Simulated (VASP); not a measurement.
Output of a VASP run:

**OSZICAR**
```
...
   3 F= -.21450942E+01 E0= -.21450942E+01  d E =-.991406E+00
       N       E                     dE             d eps       ncg     rms          rms(c)
DAV:   1    -0.764202863662E+01    0.58457E-01   -0.33077E-01   416   0.461E+00    0.986E-01
DAV:   2    -0.763307624371E+01    0.89524E-02   -0.27727E-02   484   0.143E+00    0.593E-01
DAV:   3    -0.762914993219E+01    0.39263E-02   -0.78984E-03   640   0.615E-01    0.389E-01
DAV:   4    -0.762914466227E+01    0.52699E-05   -0.90110E-04   676   0.189E-01    0.189E-01
DAV:   5    -0.762926390399E+01   -0.11924E-03   -0.59283E-04   636   0.135E-01    0.219E-02
DAV:   6    -0.762926915450E+01   -0.52505E-05   -0.96772E-06   444   0.265E-02    0.140E-02
DAV:   7    -0.762926927355E+01   -0.11905E-06   -0.84159E-07   552   0.100E-02    0.382E-03
DAV:   8    -0.762926919798E+01    0.75566E-07   -0.15719E-07   392   0.279E-03
   4 F= -.21497695E+01 E0= -.21497695E+01  d E =-.996082E+00
       N       E                     dE             d eps       ncg     rms          rms(c)
DAV:   1    -0.760161996827E+01    0.27649E-01   -0.51833E-02   416   0.183E+00    0.396E-01
DAV:   2    -0.760022786160E+01    0.13921E-02   -0.44137E-03   488   0.568E-01    0.241E-01
DAV:   3    -0.759961535402E+01    0.61251E-03   -0.11487E-03   640   0.236E-01    0.163E-01
DAV:   4    -0.759960621868E+01    0.91353E-05   -0.17074E-04   672   0.814E-02    0.794E-02
DAV:   5    -0.759962874506E+01   -0.22526E-04   -0.97690E-05   636   0.549E-02    0.886E-03
DAV:   6    -0.759962998337E+01   -0.12383E-05   -0.15609E-06   436   0.109E-02    0.566E-03
DAV:   7    -0.759963009049E+01   -0.10712E-06   -0.97905E-08   316   0.374E-03    0.970E-04
DAV:   8    -0.759963008137E+01    0.91186E-08   -0.15738E-08   228   0.134E-03
   5 F= -.21499687E+01 E0= -.21499687E+01  d E =-.996281E+00
       N       E                     dE             d eps       ncg     rms          rms(c)
DAV:   1    -0.761862811672E+01   -0.18998E-01   -0.19366E-02   416   0.112E+00    0.243E-01
DAV:   2    -0.761811920840E+01    0.50891E-03   -0.16705E-03   484   0.346E-01    0.149E-01
DAV:   3    -0.761789380698E+01    0.22540E-03   -0.39786E-04   644   0.139E-01    0.105E-01
DAV:   4    -0.761788082708E+01    0.12980E-04   -0.75376E-05   656   0.536E-02    0.512E-02
DAV:   5    -0.761788265907E+01   -0.18320E-05   -0.39108E-05   636   0.349E-02    0.580E-03
DAV:   6    -0.761788239030E+01    0.26876E-06   -0.61801E-07   432   0.690E-03    0.355E-03
DAV:   7    -0.761788224227E+01    0.14804E-06   -0.39484E-08   264   0.239E-03    0.467E-04
DAV:   8    -0.761788225222E+01   -0.99542E-08   -0.56559E-09   216   0.772E-04
   6 F= -.21499591E+01 E0= -.21499591E+01  d E =0.961628E-05
       N       E                     dE             d eps       ncg     rms          rms(c)
DAV:   1    -0.760842787031E+01    0.94544E-02   -0.54826E-03   416   0.595E-01    0.129E-01
DAV:   2    -0.760828003095E+01    0.14784E-03   -0.46924E-04   488   0.184E-01    0.788E-02
DAV:   3    -0.760821527243E+01    0.64759E-04   -0.11767E-04   644   0.756E-02    0.542E-02
DAV:   4    -0.760821486918E+01    0.40325E-06   -0.19392E-05   668   0.273E-02    0.264E-02
DAV:   5    -0.760821870170E+01   -0.38325E-05   -0.10680E-05   636   0.182E-02    0.297E-03
DAV:   6    -0.760821898419E+01   -0.28249E-06   -0.16325E-07   364   0.357E-03    0.182E-03
DAV:   7    -0.760821903977E+01   -0.55579E-07   -0.12813E-08   216   0.134E-03
   7 F= -.21500086E+01 E0= -.21500086E+01  d E =-.398823E-04
```

File OUTCAR:
```
------------------------ aborting loop because EDIFF is reached ----------------------------------------
  FORCE on cell =-STRESS in cart. coord.  units (eV):
  Direction    XX          YY          ZZ          XY          YZ          ZX
  --------------------------------------------------------------------------------------
  Total        5.4597708      5.4597708      5.4597708      0.0000000      0.0000000      0.0000000
  in kB      150.0428815    150.0428815    150.0428815      0.0000000      0.0000000      0.0000000
  external PRESSURE =       0.0428815 kB  Pullay stress =     150.0000000 kB
  volume of cell :       58.30
      direct lattice vectors                 reciprocal lattice vectors
    -0.000000000  3.077607281  3.077607281    -0.162463874  0.162463874  0.162463874
     3.077607281 -0.000000000  3.077607281     0.162463874 -0.162463874  0.162463874
     3.077607281  3.077607281  0.000000000     0.162463874  0.162463874 -0.162463874
 POSITION                                       TOTAL-FORCE (eV/Angst)
 -----------------------------------------------------------------------------------
      0.00000      0.00000      0.00000        -0.000000      0.000000     -0.000000
      3.07761      3.07761      3.07761         0.000000     -0.000000      0.000000
 -----------------------------------------------------------------------------------
    total drift:                                0.000000      0.000000      0.000000
  FREE ENERGIE OF THE ION-ELECTRON SYSTEM (eV)
  ---------------------------------------------------
  free  energy   TOTEN  =        -7.6082190398 eV

  energy  without entropy=       -7.6082190398  energy(sigma->0) =       -7.60821904
  enthalpy is  TOTEN    =        -2.1500086147 eV   P V=        5.4582104251

 reached required accuracy - stopping structural energy minimisation
```
(Selected blocks of OUTCAR.)

### POSCAR
```
SrTe
1
    0.0000000000     3.3617915910     3.3617915910
    3.3617915910     0.0000000000     3.3617915910
    3.3617915910     3.3617915910     0.0000000000
Sr Te
1 1
Direct
  0.0000000000   0.0000000000   0.0000000000
  0.5000000000   0.5000000000   0.5000000000
```

### Question
Reconstruct the remaining input files.

### Answer
This is not unique; one that fits is the input of the run itself, PBE GGA, plane waves, VASP's PBE PAW potentials (set 64).

### KPOINTS
```
Regular mesh
0
gamma
6 6 6
0 0 0
```

### INCAR
```
! general
SYSTEM  = SrTe
PREC    = Accurate
ENCUT   = 480   ! plane-wave cut-off (eV)
LREAL   = .FALSE.   ! projection in real space or not
LASPH   = .TRUE.   ! aspherical one-centre terms

! electronic loop
EDIFF   = 1E-7   ! SCF stop (eV)
NELM    = 100   ! most electronic steps
ALGO    = Normal   ! blocked Davidson
LMAXMIX = 4

! smearing
ISMEAR  = 0
SIGMA   = 0.05   ! width (eV)

! functional
GGA     = PE   ! PBE

! ions
IBRION  = 2   ! conjugate gradients
NSW     = 40   ! most ionic steps
ISIF    = 3
EDIFFG  = -0.01
PSTRESS = 150   ! kbar

! output
LWAVE   = .FALSE.
LCHARG  = .FALSE.
```

POTCAR, in this order: Sr_sv Te (PBE.64 set). Program: vasp_std.

Energy and stress use the plane-wave basis of the starting cell.

The compound is SrTe in the rock salt structure. This run relaxes it under an external pressure of 15 GPa. Symmetry was kept, so distortions that lower it aren't found.
